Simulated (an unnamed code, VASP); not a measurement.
# LiHgBr3: VASP beside the unnamed code, part 2 of 2

One calculation is typed for both programs; each brings its own data sets. How far apart do they land? The cell is generated by rule, not measured, and may not be a known phase. The cell is taken from a series of runs on this material, whose earlier steps may have relaxed, scaled, displaced or heated it; both programs get it as it stands.

VASP 6.6.1 and the unnamed code.

So far: The starting structure; VASP: zone-centre phonons, PBEsol.

### 2. VASP: zone-centre phonons, PBEsol (continued)

Level of this step: PBEsol; plane waves and PAW (Li_sv, Hg, Br); invented cell (VASP).

Numbers of over 12 decimals in the logs are rounded to 6 here.

OUTCAR, selected parts (step 2):

```text
ion  position               nearest neighbor table
   1  0.000  0.000  0.000-
   2  0.500  0.500  0.500-   3 2.73   4 2.73   5 2.73   5 2.73   4 2.73   3 2.73
   3  0.000  0.500  0.500-   2 2.73   2 2.73
   4  0.500  0.000  0.500-   2 2.73   2 2.73
   5  0.500  0.500  0.000-   2 2.73   2 2.73

  LATTYP: Found a simple cubic cell.
 ALAT       =     5.4589240501

 Subroutine GETGRP returns: Found 48 space group operations
 (whereof 48 operations were pure point group operations)

The static configuration has the point symmetry O_h .

 Found     35 irreducible k-points:

   k-points           NKPTS =     35   k-points in BZ     NKDIM =     35   number of bands    NBANDS=     24

   dimension x,y,z NGX =    50 NGY =   50 NGZ =   50
   dimension x,y,z NGXF=   100 NGYF=  100 NGZF=  100

   ENCUT  =  750.0 eV  55.12 Ry    7.42 a.u.  12.19 12.19 12.19*2*pi/ulx,y,z

   NELECT =      36.0000    total number of electrons

 k-points in reciprocal lattice and weights: Automatic mesh
   0.00000000  0.00000000  0.00000000       0.002
   0.12500000  0.00000000  0.00000000       0.012
   0.25000000  0.00000000  0.00000000       0.012
   0.37500000  0.00000000  0.00000000       0.012
   0.50000000  0.00000000  0.00000000       0.006
   0.12500000  0.12500000  0.00000000       0.023
   0.25000000  0.12500000  0.00000000       0.047
   0.37500000  0.12500000  0.00000000       0.047
   0.50000000  0.12500000  0.00000000       0.023
[...]
0.50000000  0.50000000  0.37500000       0.012
   0.50000000  0.50000000  0.50000000       0.002

 average (electrostatic) potential at core
       1 -66.8586       2 -42.4017       3 -64.8180       4 -64.8180       5 -64.8180

  Total        0.1811101      0.1811101      0.1811101     -0.0000000     -0.0000000      0.0000000
  in kB        1.7837426      1.7837426      1.7837426     -0.0000000     -0.0000000      0.0000000
  external PRESSURE =       1.7837426 kB  Pullay stress =       0.0000000 kB

  energy-cutoff  :      750.00
  volume of cell :      162.68
      direct lattice vectors                 reciprocal lattice vectors
     5.458924050  0.000000000  0.000000000     0.183186282  0.000000000  0.000000000
[...]
POSITION                                       TOTAL-FORCE (eV/Angst)
 -----------------------------------------------------------------------------------
      0.00000      0.00000      0.00000         0.000000      0.000000      0.000000
      2.72946      2.72946      2.72946         0.000000      0.000000      0.000000
      0.00000      2.72946      2.72946         0.000000      0.000000      0.000000
      2.72946      0.00000      2.72946         0.000000      0.000000      0.000000
      2.72946      2.72946      0.00000         0.000000      0.000000      0.000000
 -----------------------------------------------------------------------------------
    total drift:                                0.000000     -0.000000      0.000000

 Eigenvectors and eigenvalues of the dynamical matrix
 ----------------------------------------------------

   1 f  =    5.162694 THz    32.438162 2PiTHz  172.208932 cm-1    21.351177 meV
             X         Y         Z           dx          dy          dz
      0.000000  0.000000  0.000000    -0.024854    0.000232   -0.000000
      2.729462  2.729462  2.729462    -0.407586    0.003808    0.000000
      0.000000  2.729462  2.729462     0.896461    0.001135    0.000000
      2.729462  0.000000  2.729462    -0.121503   -0.008376   -0.000000
      2.729462  2.729462  0.000000    -0.121503    0.001135    0.000000

   2 f  =    5.162694 THz    32.438162 2PiTHz  172.208932 cm-1    21.351177 meV
             X         Y         Z           dx          dy          dz
      0.000000  0.000000  0.000000    -0.000000   -0.000000   -0.024855
      2.729462  2.729462  2.729462    -0.000000   -0.000000   -0.407603
      0.000000  2.729462  2.729462     0.000000   -0.000000   -0.121508
      2.729462  0.000000  2.729462    -0.000000    0.000000   -0.121508
      2.729462  2.729462  0.000000    -0.000000   -0.000000    0.896500

   3 f  =    5.162694 THz    32.438162 2PiTHz  172.208932 cm-1    21.351177 meV
             X         Y         Z           dx          dy          dz
      0.000000  0.000000  0.000000     0.000232    0.024854    0.000000
      2.729462  2.729462  2.729462     0.003808    0.407586    0.000000
      0.000000  2.729462  2.729462    -0.008376    0.121503    0.000000
      2.729462  0.000000  2.729462     0.001135   -0.896461   -0.000000
      2.729462  2.729462  0.000000     0.001135    0.121503    0.000000

   4 f  =    1.139682 THz     7.160831 2PiTHz   38.015687 cm-1     4.713342 meV
             X         Y         Z           dx          dy          dz
      0.000000  0.000000  0.000000    -0.176768   -0.035937    0.077391
      2.729462  2.729462  2.729462     0.561844    0.114223   -0.245981
      0.000000  2.729462  2.729462     0.122080   -0.096349    0.207488
      2.729462  0.000000  2.729462    -0.473922    0.024819    0.207488
      2.729462  2.729462  0.000000    -0.473922   -0.096349   -0.053448

   5 f  =    1.139682 THz     7.160831 2PiTHz   38.015687 cm-1     4.713342 meV
             X         Y         Z           dx          dy          dz
      0.000000  0.000000  0.000000    -0.044214    0.190840   -0.012370
      2.729462  2.729462  2.729462     0.140529   -0.606571    0.039316
      0.000000  2.729462  2.729462     0.030535    0.511650   -0.033164
      2.729462  0.000000  2.729462    -0.118538   -0.131798   -0.033164
      2.729462  2.729462  0.000000    -0.118538    0.511650    0.008543

   6 f  =    1.139682 THz     7.160831 2PiTHz   38.015687 cm-1     4.713342 meV
             X         Y         Z           dx          dy          dz
      0.000000  0.000000  0.000000    -0.072980   -0.028572   -0.179960
      2.729462  2.729462  2.729462     0.231960    0.090815    0.571987
      0.000000  2.729462  2.729462     0.050401   -0.076603   -0.482479
      2.729462  0.000000  2.729462    -0.195661    0.019733   -0.482479
      2.729462  2.729462  0.000000    -0.195661   -0.076603    0.124284

   7 f/i=    0.004478 THz     0.028136 2PiTHz    0.149369 cm-1     0.018519 meV
             X         Y         Z           dx          dy          dz
      0.000000  0.000000  0.000000    -0.003641    0.004166    0.125285
      2.729462  2.729462  2.729462    -0.019340    0.022130    0.665505
      0.000000  2.729462  2.729462    -0.012245    0.014145    0.425390
      2.729462  0.000000  2.729462    -0.012362    0.014011    0.425390
      2.729462  2.729462  0.000000    -0.012362    0.014145    0.421364

   8 f/i=    0.004478 THz     0.028136 2PiTHz    0.149369 cm-1     0.018519 meV
             X         Y         Z           dx          dy          dz
      0.000000  0.000000  0.000000    -0.088230   -0.089119    0.000399
      2.729462  2.729462  2.729462    -0.468672   -0.473395    0.002122
      0.000000  2.729462  2.729462    -0.296739   -0.302593    0.001356
      2.729462  0.000000  2.729462    -0.299574   -0.299729    0.001356
      2.729462  2.729462  0.000000    -0.299574   -0.302593    0.001343

   9 f/i=    0.004478 THz     0.028136 2PiTHz    0.149369 cm-1     0.018519 meV
             X         Y         Z           dx          dy          dz
      0.000000  0.000000  0.000000    -0.089046    0.088133   -0.005518
      2.729462  2.729462  2.729462    -0.473004    0.468154   -0.029313
      0.000000  2.729462  2.729462    -0.299482    0.299243   -0.018737
      2.729462  0.000000  2.729462    -0.302343    0.296412   -0.018737
      2.729462  2.729462  0.000000    -0.302343    0.299243   -0.018559

  10 f/i=    0.965535 THz     6.066638 2PiTHz   32.206794 cm-1     3.993132 meV
             X         Y         Z           dx          dy          dz
      0.000000  0.000000  0.000000     0.000000    0.000000   -0.000000
      2.729462  2.729462  2.729462    -0.000000    0.000000   -0.000000
      0.000000  2.729462  2.729462     0.000000   -0.479873    0.435948
      2.729462  0.000000  2.729462     0.282262    0.000000   -0.435948
      2.729462  2.729462  0.000000    -0.282262    0.479873   -0.000000

  11 f/i=    0.965535 THz     6.066638 2PiTHz   32.206794 cm-1     3.993132 meV
             X         Y         Z           dx          dy          dz
      0.000000  0.000000  0.000000    -0.000000   -0.000000   -0.000000
      2.729462  2.729462  2.729462    -0.000000   -0.000000    0.000000
      0.000000  2.729462  2.729462    -0.000000    0.410192    0.082441
      2.729462  0.000000  2.729462     0.570040   -0.000000   -0.082441
      2.729462  2.729462  0.000000    -0.570040   -0.410192    0.000000

  12 f/i=    0.965535 THz     6.066638 2PiTHz   32.206794 cm-1     3.993132 meV
             X         Y         Z           dx          dy          dz
      0.000000  0.000000  0.000000     0.000000    0.000000    0.000000
      2.729462  2.729462  2.729462     0.000000    0.000000   -0.000000
      0.000000  2.729462  2.729462     0.000000   -0.318534   -0.550593
      2.729462  0.000000  2.729462     0.308841    0.000000    0.550593
      2.729462  2.729462  0.000000    -0.308841    0.318534   -0.000000

  13 f/i=    5.104497 THz    32.072501 2PiTHz  170.267696 cm-1    21.110494 meV
             X         Y         Z           dx          dy          dz
      0.000000  0.000000  0.000000    -0.129934    0.035043   -0.962817
      2.729462  2.729462  2.729462    -0.003957    0.001067   -0.029325
      0.000000  2.729462  2.729462     0.000550   -0.005922    0.162703
      2.729462  0.000000  2.729462     0.021957   -0.000148    0.162703
      2.729462  2.729462  0.000000     0.021957   -0.005922    0.004078

  14 f/i=    5.104497 THz    32.072501 2PiTHz  170.267696 cm-1    21.110494 meV
             X         Y         Z           dx          dy          dz
      0.000000  0.000000  0.000000     0.929114   -0.252513   -0.134576
      2.729462  2.729462  2.729462     0.028298   -0.007691   -0.004099
      0.000000  2.729462  2.729462    -0.003935    0.042671    0.022742
      2.729462  0.000000  2.729462    -0.157008    0.001069    0.022742
      2.729462  2.729462  0.000000    -0.157008    0.042671    0.000570

  15 f/i=    5.104497 THz    32.072501 2PiTHz  170.267696 cm-1    21.110494 meV
             X         Y         Z           dx          dy          dz
      0.000000  0.000000  0.000000    -0.254933   -0.938156    0.000259
      2.729462  2.729462  2.729462    -0.007765   -0.028574    0.000008
      0.000000  2.729462  2.729462     0.001080    0.158536   -0.000044
      2.729462  0.000000  2.729462     0.043080    0.003973   -0.000044
      2.729462  2.729462  0.000000     0.043080    0.158536   -0.000001

 ELASTIC MODULI CONTR FROM IONIC RELAXATION (kBar)
 Direction    XX          YY          ZZ          XY          YZ          ZX
 --------------------------------------------------------------------------------
 XX           0.0000      0.0000      0.0000      0.0000      0.0000      0.0000
 YY           0.0000      0.0000      0.0000      0.0000      0.0000      0.0000
 ZZ           0.0000      0.0000      0.0000      0.0000      0.0000      0.0000
 XY           0.0000      0.0000      0.0000      0.0000      0.0000      0.0000
 YZ           0.0000      0.0000      0.0000      0.0000      0.0000      0.0000
 ZX           0.0000      0.0000      0.0000      0.0000      0.0000      0.0000
 --------------------------------------------------------------------------------
```

Energies printed during the response cycles are not total energies of the cell.

### 3. The unnamed code: zone-centre phonons, PBEsol

The unnamed code runs on its default PAW (the set named soft_2) files.

The same cell, functional, mesh and smearing now go to the unnamed code, which takes its cutoff from its data sets.

Contents of input.yaml:

```yaml
crystal:
  lattice:
    - [5.4589240501, 0.0, 0.0]
    - [0.0, 5.4589240501, 0.0]
    - [0.0, 0.0, 5.4589240501]
  atoms:
    - { symbol: Li, position: [0.0, 0.0, 0.0] }
    - { symbol: Hg, position: [0.5, 0.5, 0.5] }
    - { symbol: Br, position: [0.0, 0.5, 0.5] }
    - { symbol: Br, position: [0.5, 0.0, 0.5] }
    - { symbol: Br, position: [0.5, 0.5, 0.0] }
kpoints:
  mp_grid: { grid: [8, 8, 8] }
hamiltonian:
  xc: pbesol
scf:
  occupations: { method: methfessel_paxton, width: 0.2 }
output:
  eigenvalues: true
phonons:
  method: dfpt
```

The run is started by

```console
> dft run input.yaml --threads 8 --pin off --max-ram 14336MiB --backend cpu --events-out ev --progress --plain --runs-dir out
```

Output:

```text
zone centre: on kpoints.mp_grid the ground state, and the responses unless they are solved on pairs of k-points, stand on 125 of the mesh's 512 k-points, reduced under 8 symmetry operations, with k and −k counted as one. Each operation leaves every solved displacement unchanged or reverses it
Engine: dft, aarch64-unknown-linux-gnu
Pseudopotentials: kind: paw
Pseudopotential: Li, paw, valence charge 3, recommended cutoff 420 eV (normal), Li.paw
Pseudopotential: Hg, paw, valence charge 20, recommended cutoff 420 eV (normal), Hg.paw
Pseudopotential: Br, paw, valence charge 7, recommended cutoff 420 eV (normal), Br.paw
Functional definition: PBEsol
  exchange = pbesol_x
  correlation = pbesol_c
Crystal: 5 atoms, lattice volume = 162.675 Å³
Basis set: ecut = 420 eV, 3191 PW (Γ), exchange–correlation on 80×80×80 points (8 copies of the dense FFT grid, shifted against one another)
Bands: 27, of which v1, the nominal top of the filled ones, is band 22 counted from 1 (21 counted from 0)
Symmetry: 48 space group operations
k-points: 125 of 512 (irreducible under 8 space group operations)
Non-local potential: Li, projectors of the file, l = 0: 3, l = 1: 2, l = 2: 1
Non-local potential: Hg, projectors of the file, l = 0: 3, l = 1: 2, l = 2: 2, l = 3: 1
Non-local potential: Br, projectors of the file, l = 0: 2, l = 1: 2, l = 2: 2
PAW form: soft (Blöchl's): semilocal exchange-correlation on the pseudo side does not see the compensation charge
PAW frozen core: Hg, regenerated for the run's functional, and the local potential with it (the file was generated under x = pbe(κ = 0.804, μ = 0.219515), c = pbe(β = 0.066725))
PAW frozen core: Br, regenerated for the run's functional, and the local potential with it (the file was generated under x = pbe(κ = 0.804, μ = 0.219515), c = pbe(β = 0.066725))
PAW one-centre angular grid: Li, 110 points (default); XC on 64 Gauss nodes
PAW one-centre angular grid: Hg, 590 points (default); XC on 64 Gauss nodes
PAW one-centre angular grid: Br, 110 points (default); XC on 64 Gauss nodes
Initial density: superposition of atomic densities (neutral atoms: chi_scale 0, normalization atom), corrected by the library's trained network
Initial wavefunctions: pseudopotential atomic-orbital guess
Functional: x = pbesol(κ = 0.804, μ = 0.123457), c = pbesol(β = 0.046)
SCF iter   1: F=—  HF=-22083.316456 eV  |F-HF|=—  |Δ(HF+E_count)|=         —  Δρ=2.24e-3  dr2=1.10e-2  ethr=1.77e-3  ⟨swp⟩=6.6  Hψ=15764  notcnv=0
preconditioner: auto → none  [metal: Δε(μ)=0.119 eV  Ē_g=9.858 eV  σ=0.200 eV  W_gap=0.45  n_scr=26 (ndim 8)  ℏωp=17.0 eV  f_vac=0.200  D(μ)=0.75/eV (n_scr^D=0)  sad-step TF]
SCF iter   2: F=—  HF=-22083.317078 eV  |F-HF|=—  |Δ(HF+E_count)|=   6.22e-4  S|Δr|=    0.00e0  Δρ=1.32e-3  dr2=4.82e-3  ethr=2.50e-5  ⟨swp⟩=2.9  Hψ=6576  notcnv=0
preconditioner: auto → Resta (q_TF=auto, 2.194 Å⁻¹)  ε∞=4.0  [insulator: Δε(μ)=0.132 eV  Ē_g=9.878 eV  σ=0.200 eV  W_gap=0.50  n_scr=26 (ndim 8)  ℏωp=17.0 eV  f_vac=0.200  D(μ)=0.74/eV (n_scr^D=0)  ε∞_Penn≈4.0]
SCF iter   3: F=—  HF=-22083.316232 eV  |F-HF|=—  |Δ(HF+E_count)|=   8.47e-4  S|Δr|=    0.00e0  Δρ=3.58e-4  dr2=4.70e-4  ethr=1.10e-5  ⟨swp⟩=2.1  Hψ=5204  notcnv=0
SCF iter   4: F=—  HF=-22083.316228 eV  |F-HF|=—  |Δ(HF+E_count)|=   3.45e-6  S|Δr|=    0.00e0  Δρ=1.49e-4  dr2=1.43e-4  ethr=1.07e-6  ⟨swp⟩=2.8  Hψ=5450  notcnv=0  defer=1
SCF iter   5: F=—  HF=-22083.316254 eV  |F-HF|=—  |Δ(HF+E_count)|=   2.54e-5  S|Δr|=    0.00e0  Δρ=7.00e-5  dr2=1.41e-5  ethr=3.26e-7  ⟨swp⟩=2.9  Hψ=6057  notcnv=0  defer=7
SCF iter   6: F=—  HF=-22083.316261 eV  |F-HF|=—  |Δ(HF+E_count)|=   7.04e-6  S|Δr|=    0.00e0  Δρ=2.37e-5  dr2=1.71e-6  ethr=3.20e-8  ⟨swp⟩=2.3  Hψ=5544  notcnv=0  defer=11
SCF iter   7: F=—  HF=-22083.316260 eV  |F-HF|=—  |Δ(HF+E_count)|=   1.08e-6  S|Δr|=    0.00e0  Δρ=7.88e-6  dr2=1.40e-7  ethr=3.89e-9  ⟨swp⟩=2.0  Hψ=4882  notcnv=0  defer=7
SCF iter   8: F=—  HF=-22083.316260 eV  |F-HF|=—  |Δ(HF+E_count)|=   6.48e-8  S|Δr|=    0.00e0  Δρ=1.21e-6  dr2=3.24e-9  ethr=3.18e-10  ⟨swp⟩=2.0  Hψ=5502  notcnv=0  defer=5
SCF iter   9: F=—  HF=-22083.316260 eV  |F-HF|=—  |Δ(HF+E_count)|=   2.99e-9  S|Δr|=    0.00e0  Δρ=2.17e-7  dr2=1.08e-10  ethr=7.37e-12  ⟨swp⟩=2.2  Hψ=5249  notcnv=0  defer=5
SCF iter  10: F=-22083.316260 eV  HF=-22083.316260 eV  |F-HF|=1.46e-11  |Δ(HF+E_count)|=  1.96e-10  S|Δr|=    0.00e0  Δρ=4.13e-8  dr2=4.48e-12  ethr=1.00e-12  ⟨swp⟩=9.3  Hψ=19216  notcnv=0
SCF 1 converged in 10 iterations: F = -22083.316260 eV  dr2 = 4.48e-12
  greatest PAW one-centre occupation: 1.000 electrons in one spin orbital (limit 2), on the Hg atom at site 1 (counted from 0), in its partial waves of l = 0
DFPT response loops at Γ: preconditioner auto → none (partly filled bands, converged f_vac=0.197); β = 0.50; Broyden in place of MSR1
SCF converged after 10 iterations
Stability not checked: this state was not tested for a lower state beside it, because cold or Methfessel-Paxton smearing, or corrected tetrahedra, fill the levels in a way that the test cannot read (fill_not_monotonic; see scf.lower_state_search)
Free energy (F): -22083.316260 eV
Harris-Foulkes:  -22083.316260 eV  (|F-HF|=1.46e-11)
Internal energy: -22083.318488 eV  (E = F + TS)
E sigma→0 (E₀):  -22083.316817 eV
Entropy (-TS):   0.002229 eV (0.446 meV/atom)
Fermi energy:    2.931899 eV
--- Per-component energies (eV) ---
  E_band       = -752.201047
  E_kinetic    = 1021.969520
  E_local      = -5613.108679  (includes V_loc(G=0)·N_el)
  E_nonlocal   = 256.385607
  E_hartree    = 2328.136506
  E_xc         = -1011.653891
  E_vxc        = -583.804290  (∫ρ·V_xc dr)
  E_paw        = -16429.139631  (= ΣΔE_a)
  E_vpaw       = -489.917089  (= ΣTr[D̂ρ^β])
  E_aug_tail   = 0.000912  (compensation charges beyond the density's cutoff)
  E_ewald      = -2636.514295
  E_core_change = 0.605462  (= ΣΔE_core)
  E_smearing   = 0.002229  (= −TS)
  E_closure    = 0.000000  (closes the sum)
  Σ components = -22083.316260   (vs F -22083.316260, Δ=0.00e0)
--- Band table (eV; the first three rows and the last of 125) ---
  k-point 0: bands = [... 18 lower, 1.4986, 1.5721, 1.6394, 1.6394, 1.6394, 5.3267, 9.3250, 9.3250, ... 1 higher]
  k-point 1: bands = [... 18 lower, 1.4918, 1.4918, 1.6275, 1.6275, 2.3995, 5.4782, 8.8949, 9.4783, ... 1 higher]
  k-point 2: bands = [... 18 lower, 1.4623, 1.4623, 1.6094, 1.6094, 3.5288, 5.8838, 8.3003, 9.1574, ... 1 higher]
  k-point 124: bands = [... 18 lower, 2.1996, 2.1996, 3.0557, 3.0557, 6.0625, 7.6862, 7.6862, 7.6862, ... 1 higher]
--- Phonons (Γ-DFPT): 4 representative perturbations + reference, on 125 of 512 k-points (Σ response iterations 12) ---
  k mesh reduced under 8 symmetry operations, with k and −k counted as one. Each operation leaves every solved displacement unchanged or reverses it
  ASR residual: 2.271e-5 → 0.000e0 eV/Å²; symmetrization residual: 1.608e-6 eV/Å²
  ASR residual per site (eV/Å²): 1.92e-5 1.77e-6 2.27e-5 2.27e-5 2.27e-5
  Γ frequencies (cm⁻¹): -170.35 -170.35 -170.35 -31.33 -31.33 -31.33 0.00 0.00 0.00 39.65 39.65 39.65 168.86 168.86 168.86
  non-analytic LO–TO correction: not included (Born effective charges unavailable; polar crystals: no LO–TO splitting at Γ)
```

The job ended after 28 s (8 threads of Arm Neoverse V2, shared host; peak memory 1.9 GiB).

### 4. Comparison

Known differences besides the potentials themselves: the data sets hold 44 valence electrons in the unnamed code (on its default PAW (the set named soft_2) files) and 36 in VASP; the cutoff is 420 eV in the unnamed code and 750 eV in VASP; the unnamed code makes its cores anew for this functional, VASP keeps those of its PBE data sets. Total energies have different zeros and are not compared.

The two programs side by side:

```tsv
quantity	unnamed code	VASP	difference
optical mode 1 to 3 (imaginary, printed as negative) (cm⁻¹)	-170.3	-170.3	-0.1
optical mode 4 to 6 (imaginary, printed as negative) (cm⁻¹)	-31.3	-32.2	+0.9
optical mode 7 to 9 (cm⁻¹)	39.6	38.0	+1.6
optical mode 10 to 12 (cm⁻¹)	168.9	172.2	-1.94 %
```

Modes are paired by rising frequency, not by their patterns, so a pair may set unlike modes beside each other; they are those without the splitting of longitudinal modes.

### 5. What came out

| Quantity | Value |
| --- | --- |
| r.m.s. difference of the optical zone-centre modes, each program's sorted by frequency (zone-centre phonons, PBEsol) | 1.9 cm⁻¹ |
| difference in optical mode 10 to 12 (zone-centre phonons, PBEsol) | -1.9 % |

The r.m.s. difference of the optical zone-centre modes, each program's sorted by frequency is 1.9 cm⁻¹ (zone-centre phonons, PBEsol). The data sets hold unlike numbers of valence electrons (44 in the unnamed code and 36 in VASP), so part of the differences may come from the potentials. Among the rows given in per cent, the largest difference of the zone-centre phonons, PBEsol pair is in optical mode 10 to 12, -1.9 %. How closely two codes agree says nothing of how well the functional describes the real material.

[Lines on the potential files, build, host, timing and source positions are cut from VASP's logs without a mark.]

[Logs are printed without paths, hosts, clocks, repeated set-up lines and the standing remarks that a program may print on its own settings, such as how far it seeks lower states.]

[Hosts, paths, dates, database ids (printed as entryN), source tags and the programs' standing remarks are cut or masked in the printed files.]

[VASP runs that did not converge can be left out without a line of their own.]
